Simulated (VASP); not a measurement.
# AlN in VASP 6.6.1, single-point calculation

INCAR

```
IBRION = -1
LWAVE = .FALSE.
NSW = 0
NELM = 99
SIGMA = 0.02
ISIF = 2
ENCUT = 520
PREC = Accurate
GGA = QQ
LREAL = .FALSE.
ISMEAR = -1
NBANDS = 16
LASPH = .TRUE.
EDIFF = 1E-7
LCHARG = .FALSE.
```

KPOINTS

```
KPOINTS created by Atomic Simulation Environment
0
Gamma
12 12 6
0 0 0
```

POSCAR

```
Al N
 1.0000000000000000
     3.1066937601931870    0.0000000000000000    0.0000000000000000
    -1.5533468800965935    2.6904757181059007    0.0000000000000000
     0.0000000000000000    0.0000000000000000    4.7794478898000001
 Al  N
   2   2
Cartesian
  0.0000000000000001  1.7936504787372674 -0.0378243971323606
  1.5533468800965939  0.8968252393686337  2.3518995477676388
  0.0000000000000001  1.7936504787372674  1.8301173558073607
  1.5533468800965939  0.8968252393686337  4.2198413007073610
```

The recommended PBE PAW datasets give the neutral cell 16 valence electrons.

Command

```
mpirun -np 1 vasp_std
```

Standard output (part)

```
POSCAR found type information on POSCAR AlN
 POSCAR found :  2 types and       4 ions
|     EEEEEEE  RRRRRR   RRRRRR   OOOOOOO  RRRRRR      ###     ###     ###     |
|     E        R     R  R     R  O     O  R     R     ###     ###     ###     |
|     E        R     R  R     R  O     O  R     R     ###     ###     ###     |
|     EEEEE    RRRRRR   RRRRRR   O     O  RRRRRR       #       #       #      |
|     E        R    R   R    R   O     O  R    R      ###     ###     ###     |
|     EEEEEEE  R     R  R     R  OOOOOOO  R     R     ###     ###     ###     |
|     Error: One of the selected functionals does not exist.                  |
|       ---->  I REFUSE TO CONTINUE WITH THIS SICK JOB ... BYE!!! <----       |
```

VASP stopped before the first electronic step.

The fault: unknown functional word.

The run took about 0.9 s on one core of a shared host (Intel Xeon Platinum 8488C).
